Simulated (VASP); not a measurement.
**A VASP study of EuNi2As2 (AM05 + U): structure first, properties next**

What structure does EuNi2As2 take at this level, and what are its properties? The steps: magnetic order: ferromagnetic, magnetic order: antiferromagnetic within the cell, magnetic order: antiferromagnetic, q = (0, 0, 1/2), magnetic order: antiferromagnetic, q = (1/2, 1/2, 1/2), magnetic order: antiferromagnetic, q = (1/2, 0, 0), the orders side by side, relaxing cell and atoms (AM05 + U), second relaxation, density, ELF and potential (AM05 + U), band structure (AM05 + U), density of states (AM05 + U), optical spectrum (AM05 + U) and field gradients at the nuclei (AM05 + U). The start is a computed cell from the Materials Project.

Main program and level: VASP 6.6.1; AM05, DFT+U (Eu f 7 eV, Ni d 3 eV), spin-polarised from a ferromagnetic start; plane waves and PAW (Eu, Ni, As), in the first sound run; inputs show where later runs differ.

## (1) The starting structure

The structure is tetragonal, space group I4/mmm (No. 139). Conventional cell: a = 4.087 Å, b = 4.087 Å, c = 10.127 Å, α = 90.00°, β = 90.00°, γ = 90.00°. Nearest to Eu lie 10 As at 3.20 to 3.69 Å and 8 Ni at 3.25 Å. Nearest to Ni lie 4 As at 2.35 Å and 4 Ni at 2.89 Å and 4 Eu at 3.25 Å. Nearest to As lie 4 Ni at 2.35 Å and 5 As at 2.74 to 3.71 Å and 5 Eu at 3.20 to 3.69 Å. Farther neighbours are not listed.

Structure file:

```xyz
5
Lattice="0.0000 -4.0874 0.0000 -4.0874 0.0000 0.0000 2.0437 -2.0437 -5.0634" Properties=species:S:1:pos:R:3 pbc="T T T"
Eu    0.0000    0.0000    0.0000
Ni   -2.0437   -4.0874   -2.5317
Ni    0.0000   -2.0437   -2.5317
As    0.0000   -4.0874   -3.6922
As   -2.0437   -2.0437   -1.3712
```

## (2) Magnetic order: ferromagnetic

The properties of a magnet depend on its order, so a few collinear patterns are compared first on the cell as listed, beginning with all moments parallel. AM05 is built from the electron gas and the surface model, and does well on lattice constants. A Hubbard U penalises fractional filling of the localised shell, which semilocal functionals favour.

INCAR reads:

```
SYSTEM = EuNi2As2
PREC = Accurate
ENCUT = 450
EDIFF = 1E-06
NELM = 150
ISMEAR = 1
SIGMA = 0.2
LREAL = .FALSE.
ALGO = Normal
GGA = AM
NBANDS = 38
ISPIN = 2
MAGMOM = 7 1 1 0 0
LDAU = .TRUE.
LDAUTYPE = 2
LDAUL = 3 2 -1
LDAUU = 7 3 0
LDAUJ = 0 0 0
LDAUPRINT = 1
LASPH = .TRUE.
LMAXMIX = 6
AMIX = 0.2
BMIX = 1E-04
AMIX_MAG = 0.8
BMIX_MAG = 1E-04
LORBIT = 11
LWAVE = .FALSE.
LCHARG = .FALSE.
KPAR = 8
ISIF = 2
```

POSCAR reads:

```
EuNi2As2
1.0
    0.0000000000     -4.0874383808      0.0000000000
   -4.0874383808      0.0000000000      0.0000000000
    2.0437191904     -2.0437191904     -5.0633895075
Eu Ni As
1 2 2
Direct
    0.0000000000      0.0000000000      0.0000000000
    0.7500000000      0.7500000000      0.5000000000
    0.2500000000      0.2500000000      0.5000000000
    0.6354033900      0.3645966100      0.7291932200
    0.3645966100      0.6354033900      0.2708067800
```

KPOINTS reads:

```
Automatic mesh
0
Gamma
6 6 6
0 0 0
```

Potentials, in the order of the species: Eu, Ni and As (PBE family, release 64).

Command:

```
$ mpirun -np 8 vasp_std
```

What it wrote:

```text
[banner, memory and clock lines left out]
running    8 mpi-ranks, on    1 nodes
 distrk:  each k-point on    1 cores,    8 groups
 distr:  one band on    1 cores,    1 groups

 POSCAR found type information on POSCAR EuNiAs
 POSCAR found :  3 types and       5 ions
|                                                                             |
|           W    W    AA    RRRRR   N    N  II  N    N   GGGG   !!!           |
|           W    W   A  A   R    R  NN   N  II  NN   N  G    G  !!!           |
|           W    W  A    A  R    R  N N  N  II  N N  N  G       !!!           |
|           W WW W  AAAAAA  RRRRR   N  N N  II  N  N N  G  GGG   !            |
|           WW  WW  A    A  R   R   N   NN  II  N   NN  G    G                |
|           W    W  A    A  R    R  N    N  II  N    N   GGGG   !!!           |
|                                                                             |
|     For optimal performance we recommend to set                             |
|       NCORE = 2 up to number-of-cores-per-socket                            |
|     NCORE specifies how many cores store one orbital (NPAR=cpu/NCORE).      |
|     This setting can greatly improve the performance of VASP for DFT.       |
|     The default, NCORE=1 might be grossly inefficient on modern             |
|     multi-core architectures or massively parallel machines. Do your        |
|     Unfortunately you need to use the default for GW and RPA                |
|     calculations (for HF NCORE is supported but not extensively tested      |
|     yet).                                                                   |
|                                                                             |

|                                                                             |
|               ----> ADVICE to this user running VASP <----                  |
|                                                                             |
|     You enforced a specific xc type in the INCAR file but a different       |
|     [... a line on the potential file left out ...]
|     I HOPE YOU KNOW WHAT YOU ARE DOING!                                     |
|                                                                             |

 LDA part: xc-table for (Slater+PW92), standard interpolation
 POSCAR, INCAR and KPOINTS ok, starting setup
 FFT: planning ... GRIDC
 FFT: planning ... GRID_SOFT
 FFT: planning ... GRID
 WAVECAR not read
 entering main loop
       N       E                     dE             d eps       ncg     rms          rms(c)
DAV:   1     0.305908481733E+03    0.30591E+03   -0.17077E+04  6488   0.412E+03
DAV:   2     0.239782964311E+02   -0.28193E+03   -0.24483E+03  6180   0.449E+02
DAV:   3    -0.220413471962E+02   -0.46020E+02   -0.44353E+02  5858   0.143E+02
DAV:   4    -0.264155724903E+02   -0.43742E+01   -0.43322E+01  8076   0.381E+01
DAV:   5    -0.270555171001E+02   -0.63994E+00   -0.63859E+00  8146   0.122E+01    0.391E+01
DAV:   6    -0.332412208376E+02   -0.61857E+01   -0.16320E+01  7396   0.915E+01    0.217E+01
DAV:   7    -0.321136027223E+02    0.11276E+01   -0.45236E+00  6840   0.396E+01    0.151E+01
DAV:   8    -0.320972776989E+02    0.16325E-01   -0.11684E+00  8298   0.157E+01    0.109E+01
DAV:   9    -0.321050285033E+02   -0.77508E-02   -0.15313E-01  7992   0.718E+00    0.891E+00
DAV:  10    -0.321273367109E+02   -0.22308E-01   -0.69050E-02  8516   0.808E+00    0.433E+00
DAV:  11    -0.321126419817E+02    0.14695E-01   -0.90115E-02  7404   0.830E+00    0.201E+00
DAV:  12    -0.321104512031E+02    0.21908E-02   -0.20273E-02  8136   0.353E+00    0.525E-01
DAV:  13    -0.321113210882E+02   -0.86989E-03   -0.39156E-03  8428   0.539E-01    0.377E-01
DAV:  14    -0.321118103825E+02   -0.48929E-03   -0.70131E-04  8636   0.545E-01    0.196E-01
DAV:  15    -0.321119102610E+02   -0.99878E-04   -0.23462E-04  8684   0.156E-01    0.110E-01
DAV:  16    -0.321119434629E+02   -0.33202E-04   -0.11309E-04  8206   0.233E-01    0.881E-02
DAV:  17    -0.321119508049E+02   -0.73420E-05   -0.49571E-05  7580   0.900E-02    0.403E-02
DAV:  18    -0.321119541831E+02   -0.33782E-05   -0.86491E-06  7286   0.473E-02    0.326E-02
DAV:  19    -0.321119549216E+02   -0.73847E-06   -0.33481E-06  4586   0.269E-02
   1 F= -.32111955E+02 E0= -.32109768E+02  d E =-.655977E-02  mag=     7.0075
```

The job ended after 87 s (8 MPI ranks of Intel Xeon Platinum 8259CL at 2.50GHz (Skylake/Cascade Lake), shared host; peak memory 2.5 GiB).

Lines that name or quote the potential files are left out of all logs, and their timing lines are given in words.

(Continued in part 2 of 14.)

[Lines on the potential files, build, host, timing and source positions are cut from VASP's logs without a mark.]

[Logs are printed without paths, hosts, clocks, repeated set-up lines and the standing remarks that a program may print on its own settings, such as how far it seeks lower states.]

[Hosts, paths, dates, database ids (printed as entryN), source tags and the programs' standing remarks are cut or masked in the printed files.]

[A measured line is paired with the nearest computed mode of its activity, which favours agreement.]

[In band tables of VASP the shares of atoms and orbitals are scaled to a sum of 1 inside the atoms' spheres.]
